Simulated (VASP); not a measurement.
Calculation: PBE GGA, VASP's PBE PAW potentials (set 64) (plane waves; VASP).

The input files of a VASP run:

### POSCAR
```
TiAl
4.0598170
  0.6954373001   0.0000000000   0.0139087460
  0.0000000000   0.6954373001   0.0000000000
  0.0200000013   0.0000000000   1.0000000653
Ti Al
1 1
Cartesian
  0.0000000000   0.0000000000   0.0000000000
  0.3577186507   0.3477186500   0.5069544057
```

INCAR:
```
! general
SYSTEM  = TiAl
PREC    = Accurate
ENCUT   = 480   ! plane-wave cut-off (eV)
LREAL   = .FALSE.
LASPH   = .TRUE.

! electronic loop
EDIFF   = 1E-7
NELM    = 100   ! most electronic steps
ALGO    = Normal
LMAXMIX = 4

! smearing
ISMEAR  = 1   ! Methfessel-Paxton
SIGMA   = 0.1   ! width (eV)

! functional
GGA     = PE   ! PBE

! ions
ISIF    = 2   ! forces and stress, cell fixed

! output
LWAVE   = .FALSE.
LCHARG  = .FALSE.
```

KPOINTS:
```
kpoints
0
G
 12 12 8
0 0 0
```

POTCAR, in this order: Ti_sv Al (PBE.64 set). Program: vasp_std.

Output of the run:

File OSZICAR:
```
       N       E                     dE             d eps       ncg     rms          rms(c)
DAV:   1     0.846137028631E+02    0.84614E+02   -0.71902E+03  7703   0.131E+03
DAV:   2    -0.826811399371E+01   -0.92882E+02   -0.90306E+02  7775   0.321E+02
DAV:   3    -0.137698755986E+02   -0.55018E+01   -0.52662E+01 12150   0.758E+01
DAV:   4    -0.139643931937E+02   -0.19452E+00   -0.19030E+00  9822   0.123E+01
DAV:   5    -0.139726601868E+02   -0.82670E-02   -0.82596E-02 11199   0.230E+00    0.969E+00
DAV:   6    -0.125267399770E+02    0.14459E+01   -0.12609E+01  9618   0.385E+01    0.336E+00
DAV:   7    -0.123886692093E+02    0.13807E+00   -0.11985E+00  8968   0.117E+01    0.189E+00
DAV:   8    -0.123770123468E+02    0.11657E-01   -0.15185E-01  8863   0.444E+00    0.514E-01
DAV:   9    -0.123752254098E+02    0.17869E-02   -0.28849E-02  9290   0.226E+00    0.231E-01
DAV:  10    -0.123753617642E+02   -0.13635E-03   -0.17356E-03  9667   0.490E-01    0.534E-02
DAV:  11    -0.123753448483E+02    0.16916E-04   -0.45077E-04 10372   0.232E-01    0.452E-02
DAV:  12    -0.123753465924E+02   -0.17440E-05   -0.26740E-05  8980   0.566E-02    0.128E-02
DAV:  13    -0.123753460709E+02    0.52147E-06   -0.16106E-06 10640   0.128E-02    0.728E-03
DAV:  14    -0.123753462044E+02   -0.13355E-06   -0.64824E-07  8555   0.103E-02    0.140E-03
DAV:  15    -0.123753462277E+02   -0.23216E-07   -0.64595E-08  4525   0.287E-03
   1 F= -.12375346E+02 E0= -.12375570E+02  d E =0.671399E-03
```

OUTCAR:
```
------------------------ aborting loop because EDIFF is reached ----------------------------------------
  FORCE on cell =-STRESS in cart. coord.  units (eV):
  Direction    XX          YY          ZZ          XY          YZ          ZX
  --------------------------------------------------------------------------------------
  Total        0.0821003      0.1073715      0.1101844      0.0000000      0.0000000     -0.9155640
  in kB        4.0662474      5.3178738      5.4571925      0.0000000      0.0000000    -45.3458630
  external PRESSURE =       4.9471045 kB  Pullay stress =       0.0000000 kB
  volume of cell :       32.35
      direct lattice vectors                 reciprocal lattice vectors
     2.823348173  0.000000000  0.056466964     0.354331134  0.000000000 -0.007086623
     0.000000000  2.823348173  0.000000000     0.000000000  0.354189402  0.000000000
     0.081196345  0.000000000  4.059817265    -0.004928301  0.000000000  0.246415071
 POSITION                                       TOTAL-FORCE (eV/Angst)
 -----------------------------------------------------------------------------------
      0.00000      0.00000      0.00000        -0.000000      0.000000      0.000000
      1.45227      1.41167      2.05814         0.000000      0.000000      0.000000
 -----------------------------------------------------------------------------------
    total drift:                               -0.000000      0.000000     -0.000000
  FREE ENERGIE OF THE ION-ELECTRON SYSTEM (eV)
  ---------------------------------------------------
  free  energy   TOTEN  =       -12.3753462277 eV

  energy  without entropy=      -12.3760176263  energy(sigma->0) =      -12.37557003
```
(Selected blocks of OUTCAR.)

The compound is TiAl in the L1_0 structure. This cell was strained or had an atom moved on purpose. The electron count is odd and the run is not spin-polarised, which forces a metal.
